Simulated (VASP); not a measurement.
An input for the unnamed code (written as the equivalent of a VASP run, and not itself run):

Unnamed-code input:
```yaml
crystal:
  lattice:
    - [0.0000000, 2.2978448, 2.2978448]
    - [2.2978448, 0.0000000, 2.2978448]
    - [2.2978448, 2.2978448, 0.0000000]
  atoms:
    - { symbol: Zr, position: [0.0326393, -0.0326393, -0.0326393] }
    - { symbol: N, position: [0.5000000, 0.5000000, 0.5000000] }
kpoints:
  mp_grid: { grid: [12, 12, 12] }
hamiltonian:
  xc: pbe
  pseudopotentials: { kind: paw }
scf:
  occupations: { method: methfessel_paxton, width: 0.1 }
  max_iter: 100
output: { forces: true, stress: true, eigenvalues: true }
```

Q: Translate this input to VASP (INCAR, KPOINTS, POSCAR, choice of POTCAR).

A: One answer among several that fit: 
**INCAR**
```
# general
SYSTEM  = ZrN
PREC    = Accurate
ENCUT   = 600
LREAL   = .FALSE.
LASPH   = .TRUE.

# electronic loop
EDIFF   = 1E-7
NELM    = 100
ALGO    = Normal
LMAXMIX = 4

# smearing
ISMEAR  = 1
SIGMA   = 0.1

# functional
GGA     = PE

# ions
ISIF    = 2

# output
LWAVE   = .FALSE.
LCHARG  = .FALSE.
```

File KPOINTS:
```
kpoints
0
Gamma
  12 12 12
```

File POSCAR:
```
ZrN
1
    0.0000000000     2.2978447746     2.2978447746
    2.2978447746    -0.0000000000     2.2978447746
    2.2978447746     2.2978447746     0.0000000000
Zr N
1 1
Direct
  0.0326392804  -0.0326392804  -0.0326392804
  0.5000000000   0.5000000000   0.5000000000
```

POTCAR, in this order: Zr_sv N (PBE.64 set). Program: vasp_std.

What does not carry over: each code has its own PAW files, so the cut-off isn't converted (ENCUT is set for VASP's; basis.ecutwfc is left out, and the unnamed code then takes the one that its files recommend); the unnamed code stops its SCF on the density residual and VASP on the energy change (EDIFF).

The compound is ZrN in the rock salt structure. This cell was strained or had an atom moved on purpose.
